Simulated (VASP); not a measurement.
# TlBi (P6_3/mmc) in VASP: a series of runs

Aim: see how the results for TlBi move with the level of theory and the settings. Levels: PBEsol, PBEsol+D3(BJ), PBEsol+D4. Tasks: single point.

All numbers are computed with VASP 6.6.1; they aren't measurements. Logs are shortened: lines on timing, memory, paths and dates and some standing lists are left out, and cuts for length are marked.

**1. The cell of the first run**

It takes space group P6_3/mmc (No. 194, hexagonal). Conventional cell: a = 4.176 Å, b = 4.176 Å, c = 8.585 Å, α = 90.00°, β = 90.00°, γ = 120.00°. Tl (site symmetry -3m) has 6 Bi at 3.23 Å and 8 Tl at 4.18 to 4.29 Å within 4.3 Å. Within 4.2 Å of Bi (site symmetry -6m2) lie 6 Tl at 3.23 Å and 6 Bi at 4.18 Å.

**2. Single point, PBEsol**

Contents of INCAR:

```
SYSTEM = TlBi
ALGO = Normal
EDIFF = 1E-6
ENCUT = 520
GGA = PS
ISIF = 2
ISMEAR = -1
LASPH = .TRUE.
LCHARG = .FALSE.
LREAL = .FALSE.
LWAVE = .FALSE.
NBANDS = 36
NELM = 60
PREC = Accurate
SIGMA = 0.02
```

Contents of KPOINTS:

```
k-points
0
G
  6 6 2
  0 0 0
```

Contents of POSCAR:

```
TlBi
1.0
    4.1756547681      0.0000000000      0.0000000000
   -2.0878273840      3.6162231066      0.0000000000
    0.0000000000      0.0000000000      8.5852252948
Tl Bi
2 2
Direct
    0.0000000000      0.0000000000      0.0000000000
    0.0000000000      0.0000000000      0.5000000000
    0.3333333333      0.6666666667      0.2500000000
    0.6666666667      0.3333333333      0.7500000000
```

Potentials or basis: VASP PAW PBE potentials, release 64 (Tl_d, Bi_d).

Command:

```console
$ cat potpaw_PBE.64/Tl_d/POTCAR potpaw_PBE.64/Bi_d/POTCAR > POTCAR
$ mpirun -np 1 vasp_std > vasp.out
```

OUTCAR:

```text
SYSTEM = TlBi
   EDIFF = 1E-6
   ENCUT = 520
   GGA = PS
   ISIF = 2
   ISMEAR = -1
   LASPH = .TRUE.
   LREAL = .FALSE.
   NELM = 60
   PREC = Accurate

 ion  position               nearest neighbor table
   1  0.000  0.000  0.000-   3 3.23   4 3.23   3 3.23   4 3.23   4 3.23   3 3.23
   2  0.000  0.000  0.500-   3 3.23   4 3.23   3 3.23   4 3.23   4 3.23   3 3.23
   3  0.333  0.667  0.250-   1 3.23   2 3.23   1 3.23   2 3.23   1 3.23   2 3.23
   4  0.667  0.333  0.750-   1 3.23   2 3.23   1 3.23   2 3.23   1 3.23   2 3.23

  LATTYP: Found a hexagonal cell.
 ALAT       =     4.1756547681
 C/A-ratio  =     2.0560189411

  Lattice vectors:

 A1 = (   4.1756547681,   0.0000000000,   0.0000000000)
 A2 = (  -2.0878273840,   3.6162231066,   0.0000000000)
 A3 = (   0.0000000000,   0.0000000000,   8.5852252948)

Analysis of symmetry for initial positions (statically):
=====================================================================
 Subroutine PRICEL returns:
 Original cell was already a primitive cell.

 Routine SETGRP: Setting up the symmetry group for a
 hexagonal supercell.

 Subroutine GETGRP returns: Found 24 space group operations
 (whereof 12 operations were pure point group operations)
 out of a pool of 24 trial point group operations.

The static configuration has the point symmetry D_3d.
 The point group associated with its full space group is D_6h.

Analysis of symmetry for dynamics (positions and initial velocities):
=====================================================================
 Subroutine PRICEL returns:
 Original cell was already a primitive cell.

 Routine SETGRP: Setting up the symmetry group for a
 hexagonal supercell.

 Subroutine GETGRP returns: Found 24 space group operations
 (whereof 12 operations were pure point group operations)
 out of a pool of 24 trial point group operations.

The dynamic configuration has the point symmetry D_3d.
 The point group associated with its full space group is D_6h.

 Subroutine INISYM returns: Found 24 space group operations
 (whereof 12 operations are pure point group operations),
 and found     1 'primitive' translations

----------------------------------------------------------------------------------------

                                     Primitive cell

  volume of cell :     129.6378

  direct lattice vectors                    reciprocal lattice vectors
     4.175654768  0.000000000  0.000000000     0.239483400  0.138265805  0.000000000
    -2.087827384  3.616223107  0.000000000     0.000000000  0.276531611  0.000000000
     0.000000000  0.000000000  8.585225295     0.000000000  0.000000000  0.116479180

  length of vectors
     4.175654768  4.175654768  8.585225295     0.276531611  0.276531611  0.116479180

  position of ions in fractional coordinates (direct lattice)
     0.000000000  0.000000000  0.000000000
     0.000000000  0.000000000  0.500000000
     0.333333333  0.666666667  0.250000000
     0.666666667  0.333333333  0.750000000

  ion indices of the primitive-cell ions
   primitive index   ion index
                 1           1
                 2           2
                 3           3
                 4           4

----------------------------------------------------------------------------------------

 KPOINTS: k-points

Automatic generation of k-mesh.
 Grid dimensions read from file:
 generate k-points for:    6    6    2

 Generating k-lattice:

  Cartesian coordinates                     Fractional coordinates (reciprocal lattice)
     0.039913900  0.023044301  0.000000000     0.166666667  0.000000000  0.000000000
     0.000000000  0.046088602  0.000000000     0.000000000  0.166666667  0.000000000
     0.000000000  0.000000000  0.058239590     0.000000000  0.000000000  0.500000000

  Length of vectors
     0.046088602  0.046088602  0.058239590

  Shift w.r.t. Gamma in fractional coordinates (k-lattice)
     0.000000000  0.000000000  0.000000000

 Subroutine IBZKPT returns following result:
 ===========================================

 Found     14 irreducible k-points:

 Following reciprocal coordinates:
            Coordinates               Weight
  0.000000  0.000000  0.000000      1.000000
  0.166667  0.000000  0.000000      6.000000
  0.333333 -0.000000  0.000000      6.000000
  0.500000 -0.000000  0.000000      3.000000
  0.166667  0.166667  0.000000      6.000000
  0.333333  0.166667  0.000000     12.000000
  0.333333  0.333333  0.000000      2.000000
  0.000000  0.000000  0.500000      1.000000
  0.166667  0.000000  0.500000      6.000000
  0.333333 -0.000000  0.500000      6.000000
  0.500000 -0.000000  0.500000      3.000000
  0.166667  0.166667  0.500000      6.000000
  0.333333  0.166667  0.500000     12.000000
  0.333333  0.333333  0.500000      2.000000
   k-points           NKPTS =     14   k-points in BZ     NKDIM =     14   number of bands    NBANDS=     36
   number of dos      NEDOS =    301   number of ions     NIONS =      4
   total plane-waves  NPLWV =  65536
   dimension x,y,z NGX =    32 NGY =   32 NGZ =   64
   dimension x,y,z NGXF=    64 NGYF=   64 NGZF=  128
   ions per type =               2   2
   NGX,Y,Z   is equivalent  to a cutoff of  12.74, 12.74, 12.39 a.u.
   NGXF,Y,Z  is equivalent  to a cutoff of  25.48, 25.48, 24.79 a.u.
 SYSTEM =  TlBi
   PREC   = accura    normal or accurate (medium, high low for compatibility)
   ISTART =      0    job   : 0-new  1-cont  2-samecut
   ICHARG =      2    charge: 1-file 2-atom 10-const
   ISPIN  =      1    spin polarized calculation?
   LNONCOLLINEAR =      F non collinear calculations
   LSORBIT =      F    spin-orbit coupling
   LASPH  =      T    aspherical Exc in radial PAW
   ENCUT  =  520.0 eV  38.22 Ry    6.18 a.u.   7.76  7.76 15.96*2*pi/ulx,y,z
   NELM   =     60;   NELMIN=  2; NELMDL= -5     # of ELM steps
   EDIFF  = 0.1E-05   stopping-criterion for ELM
   LREAL  =      F    real-space projection
   EDIFFG = 0.1E-04   stopping-criterion for IOM
   NSW    =      0    number of steps for IOM
   IBRION =     -1    ionic relax: 0-MD 1-quasi-New 2-CG
   NFREE  =      0    steps in history (QN), initial steepest desc. (CG)
   ISIF   =      2    stress and relaxation
   ISYM   =      2    0-nonsym 1-usesym 2-fastsym
   POTIM  = 0.5000    time-step for ionic-motion
   TEBEG  =    0.0;   TEEND  =   0.0 temperature during run
   PSTRESS=    0.0 pullay stress
   NELECT =      56.0000    total number of electrons
   NUPDOWN=      -1.0000    fix difference up-down
   EMIN   =  10.00;   EMAX   =-10.00  energy-range for DOS
   EFERMI =   0.00;   METHOD = LEGACY
   ISMEAR =    -1;   SIGMA  =   0.02  broadening in eV -4-tet -1-fermi 0-gaus
   EFERMI_NEDOS =   21; number of points for ismear=-14 and -15
   IALGO  =     38    algorithm
   IMIX   =      4    mixing-type and parameters
     AMIX     =   0.40;   BMIX     =  1.00
     AMIX_MAG =   1.60;   BMIX_MAG =  1.00
  volume/ion in A,a.u.               =      32.41       218.71
  Fermi-wavevector in a.u.,A,eV,Ry     =   1.237543  2.338617 20.837499  1.531513
  Thomas-Fermi vector in A             =   2.372106
   LORBIT       =      0    0 simple, 1 ext, 2 COOP (PROOUT), +10 PAW based schemes
   GGA     = PS    functional components
   LHFCALC =     F    Hartree Fock is set to
   AEXX    =    0.0000 exact exchange contribution
   IVDW    =     0    specifies the selected vdW correction
   LEPSILON=     F    determine dielectric tensor
   LRPA    =     F    only Hartree local field effects (RPA)
 non-spin polarized calculation
  energy-cutoff  :      520.00
  volume of cell :      129.64
 maximum number of plane-waves:      3524
 NGX is ok and might be reduce to    32
   NGX = 15   NGY = 15   NGZ = 31

 number of electron      56.0000012 magnetization

 Free energy of the ion-electron system (eV)
  ---------------------------------------------------
  ext. energy  EPLUGINS =         0.00000000
  ---------------------------------------------------
  free energy    TOTEN  =       -13.18542834 eV

  energy without entropy =      -13.18139889  energy(sigma->0) =      -13.18341361

 E-fermi :   5.9543     XC(G=0):  -9.9280

 val. band max:        5.9247463239   @ k =   0.3333  -0.0000   0.5000
 cond. band min:       6.0347759147   @ k =   0.3333  -0.0000   0.0000
 fundamental gap:      0.1100295909
 Fermi energy:         5.9543448495

 k-point     1 :       0.0000    0.0000    0.0000
  band No.  band energies     occupation
      1     -16.6683      2.00000
      2     -16.6683      2.00000
      3     -16.6671      2.00000
      4     -16.6671      2.00000
      5     -16.6385      2.00000
      6     -16.6385      2.00000
[... 28 lines left out ...]
     35      10.8421      0.00000
     36      11.4964      0.00000

 k-point     2 :       0.1667    0.0000    0.0000
  band No.  band energies     occupation
      1     -16.6683      2.00000
      2     -16.6679      2.00000
      3     -16.6622      2.00000
      4     -16.6612      2.00000
      5     -16.6400      2.00000
      6     -16.6388      2.00000
[... 28 lines left out ...]
     35      11.7221      0.00000
     36      12.0520      0.00000

 k-point     3 :       0.3333   -0.0000    0.0000
  band No.  band energies     occupation
      1     -16.6702      2.00000
      2     -16.6689      2.00000
      3     -16.6501      2.00000
      4     -16.6494      2.00000
      5     -16.6457      2.00000
      6     -16.6427      2.00000
[... 28 lines left out ...]
     35      12.0905      0.00000
     36      12.8201      0.00000
[... 352 lines left out ...]
 k-point    13 :       0.3333    0.1667    0.5000
  band No.  band energies     occupation
      1     -16.6653      2.00000
      2     -16.6653      2.00000
      3     -16.6483      2.00000
      4     -16.6483      2.00000
      5     -16.6456      2.00000
      6     -16.6456      2.00000
[... 28 lines left out ...]
     35      12.3647      0.00000
     36      12.3647      0.00000

 k-point    14 :       0.3333    0.3333    0.5000
  band No.  band energies     occupation
      1     -16.6563      2.00000
      2     -16.6563      2.00000
      3     -16.6534      2.00000
      4     -16.6534      2.00000
      5     -16.6439      2.00000
      6     -16.6439      2.00000
[... 28 lines left out ...]
     35      12.9571      0.00000
     36      12.9571      0.00000

------------------------ aborting loop because EDIFF is reached ----------------------------------------

  FORCE on cell =-STRESS in cart. coord.  units (eV):
  Direction    XX          YY          ZZ          XY          YZ          ZX
  --------------------------------------------------------------------------------------
  -------------------------------------------------------------------------------------
  Total       -0.5261503     -0.5261503     -2.6889746     -0.0000000      0.0000000      0.0000000
  in kB       -6.5026282     -6.5026282    -33.2327117     -0.0000000      0.0000000      0.0000000
  external PRESSURE =     -15.4126560 kB  Pullay stress =       0.0000000 kB

 VOLUME and BASIS-vectors are now :
 -----------------------------------------------------------------------------
  energy-cutoff  :      520.00
  volume of cell :      129.64
      direct lattice vectors                 reciprocal lattice vectors
     4.175654768  0.000000000  0.000000000     0.239483400  0.138265805  0.000000000
    -2.087827384  3.616223107  0.000000000     0.000000000  0.276531611  0.000000000
     0.000000000  0.000000000  8.585225295     0.000000000  0.000000000  0.116479180

 POSITION                                       TOTAL-FORCE (eV/Angst)
 -----------------------------------------------------------------------------------
      0.00000      0.00000      0.00000        -0.000000      0.000000      0.000000
      0.00000      0.00000      4.29261        -0.000000      0.000000      0.000000
     -0.00000      2.41082      2.14631        -0.000000      0.000000     -0.000000
      2.08783      1.20541      6.43892         0.000000     -0.000000      0.000000
 -----------------------------------------------------------------------------------
    total drift:                                0.000000      0.000000      0.000000

  FREE ENERGIE OF THE ION-ELECTRON SYSTEM (eV)
  ---------------------------------------------------
  free  energy   TOTEN  =       -13.1854283358 eV

  energy  without entropy=      -13.1813988912  energy(sigma->0) =      -13.18341361
```

Wall time 70 s (1 thread of Intel Xeon 8259CL, shared host); peak memory 0.27 GiB.

Results:

| Item | Value |
| --- | --- |
| Free energy | -13.1854 eV |
| Pressure | -1.5 GPa |
| Band gap on the k mesh | zero (bands 28 and 29 overlap by 3.52 eV) |

Caveat: the k points lie up to 0.37 Å⁻¹ apart, too coarse for converged energies and pressures of a metal; the PAW data sets were made with another functional, which shifts forces and pressure a little; spin-orbit coupling is left out, which moves the levels of the heavy elements.

**3. Single point, PBEsol**

Contents of INCAR:

```
ALGO = Normal
EDIFF = 1E-6
ENCUT = 520
GGA = PS
ISIF = 2
ISMEAR = -1
LASPH = True
LCHARG = False
LREAL = False
LWAVE = False
NBANDS = 36
NELM = 60
PREC = Accurate
SIGMA = 0.02
```

Contents of KPOINTS:

```
k-points
0
Gamma
  6 6 2
```

POSCAR is that of step 2.

Potentials or basis: VASP PAW PBE potentials, release 64 (Tl_d, Bi_d).

Command:

```console
$ cat potpaw_PBE.64/Tl_d/POTCAR potpaw_PBE.64/Bi_d/POTCAR > POTCAR
$ mpirun -np 1 vasp_std > vasp.out
```

OUTCAR:

```text
EDIFF = 1E-6
   ENCUT = 520
   GGA = PS
   ISIF = 2
   ISMEAR = -1
   LASPH = True
   LREAL = False
   NELM = 60
   PREC = Accurate

 ion  position               nearest neighbor table
   1  0.000  0.000  0.000-   3 3.23   4 3.23   3 3.23   4 3.23   4 3.23   3 3.23
   2  0.000  0.000  0.500-   3 3.23   4 3.23   3 3.23   4 3.23   4 3.23   3 3.23
   3  0.333  0.667  0.250-   1 3.23   2 3.23   1 3.23   2 3.23   1 3.23   2 3.23
   4  0.667  0.333  0.750-   1 3.23   2 3.23   1 3.23   2 3.23   1 3.23   2 3.23

  LATTYP: Found a hexagonal cell.
 ALAT       =     4.1756547681
 C/A-ratio  =     2.0560189411

  Lattice vectors:

 A1 = (   4.1756547681,   0.0000000000,   0.0000000000)
 A2 = (  -2.0878273840,   3.6162231066,   0.0000000000)
 A3 = (   0.0000000000,   0.0000000000,   8.5852252948)

Analysis of symmetry for initial positions (statically):
=====================================================================
 Subroutine PRICEL returns:
 Original cell was already a primitive cell.

 Routine SETGRP: Setting up the symmetry group for a
 hexagonal supercell.
[... 159 lines left out ...]

  energy without entropy =      -13.18139889  energy(sigma->0) =      -13.18341361

 E-fermi :   5.9543     XC(G=0):  -9.9280

 val. band max:        5.9247463239   @ k =   0.3333  -0.0000   0.5000
 cond. band min:       6.0347759147   @ k =   0.3333  -0.0000   0.0000
 fundamental gap:      0.1100295909
 Fermi energy:         5.9543448495

 k-point     1 :       0.0000    0.0000    0.0000
  band No.  band energies     occupation
      1     -16.6683      2.00000
      2     -16.6683      2.00000
      3     -16.6671      2.00000
      4     -16.6671      2.00000
      5     -16.6385      2.00000
      6     -16.6385      2.00000
[... 535 lines left out ...]
     35      12.9571      0.00000
     36      12.9571      0.00000

------------------------ aborting loop because EDIFF is reached ----------------------------------------

  FORCE on cell =-STRESS in cart. coord.  units (eV):
  Direction    XX          YY          ZZ          XY          YZ          ZX
  --------------------------------------------------------------------------------------
  -------------------------------------------------------------------------------------
  Total       -0.5261503     -0.5261503     -2.6889746     -0.0000000      0.0000000      0.0000000
  in kB       -6.5026282     -6.5026282    -33.2327117     -0.0000000      0.0000000      0.0000000
  external PRESSURE =     -15.4126560 kB  Pullay stress =       0.0000000 kB

 VOLUME and BASIS-vectors are now :
 -----------------------------------------------------------------------------
  energy-cutoff  :      520.00
  volume of cell :      129.64
      direct lattice vectors                 reciprocal lattice vectors
     4.175654768  0.000000000  0.000000000     0.239483400  0.138265805  0.000000000
    -2.087827384  3.616223107  0.000000000     0.000000000  0.276531611  0.000000000
     0.000000000  0.000000000  8.585225295     0.000000000  0.000000000  0.116479180

 POSITION                                       TOTAL-FORCE (eV/Angst)
 -----------------------------------------------------------------------------------
      0.00000      0.00000      0.00000        -0.000000      0.000000      0.000000
      0.00000      0.00000      4.29261        -0.000000      0.000000      0.000000
     -0.00000      2.41082      2.14631        -0.000000      0.000000     -0.000000
      2.08783      1.20541      6.43892         0.000000     -0.000000      0.000000
 -----------------------------------------------------------------------------------
    total drift:                                0.000000      0.000000      0.000000

  FREE ENERGIE OF THE ION-ELECTRON SYSTEM (eV)
  ---------------------------------------------------
  free  energy   TOTEN  =       -13.1854283358 eV

  energy  without entropy=      -13.1813988912  energy(sigma->0) =      -13.18341361
```

It took 74 s on 1 thread of Intel Xeon 8259CL, shared host; peak memory 0.27 GiB.

Results:

```
Free energy            : -13.1854 eV
Pressure               : -1.5 GPa
Band gap on the k mesh : zero (bands 28 and 29 overlap by 3.52 eV)
```

Stress tensor (GPa, compression positive):
```
-0.65  0.00  0.00
 0.00 -0.65  0.00
 0.00  0.00 -3.32
```

Caveat: the k points lie up to 0.37 Å⁻¹ apart, too coarse for converged energies and pressures of a metal; the PAW data sets were made with another functional, which shifts forces and pressure a little; spin-orbit coupling is left out, which moves the levels of the heavy elements.

(Part 1 of 2 ends here.)
